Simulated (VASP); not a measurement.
Input:

```yaml
crystal:
  lattice:
    - [0.00000, 3.16061, 3.16061]
    - [3.16061, 0.00000, 3.16061]
    - [3.16061, 3.16061, 0.00000]
  atoms:
    - { symbol: Mg, position: [0.25000, 0.25000, 0.25000] }
    - { symbol: Mg, position: [0.75000, 0.75000, 0.75000] }
    - { symbol: Si, position: [0.00000, 0.00000, 0.00000] }
```

Method: r2SCAN+rVV10, VASP's PBE PAW potentials (set 64) (plane waves; VASP). Run with 520 eV cut-off, 6×6×6 Γ-centred mesh, Gaussian smearing of 0.050 eV, potentials Mg Si.

Question: The job: Mg2Si (antifluorite), 3 atoms, r2SCAN+rVV10, static run, 520 eV, 6×6×6 Γ-centred mesh. Roughly how much core time does it take on a busy server core?

Answer: About 2 core-minutes (one run on a shared machine, a rough figure). It had 16 irreducible k-points, 8 bands, up to 1724 plane waves and 19 electronic steps.

The compound is Mg2Si in the antifluorite structure. It was relaxed first.
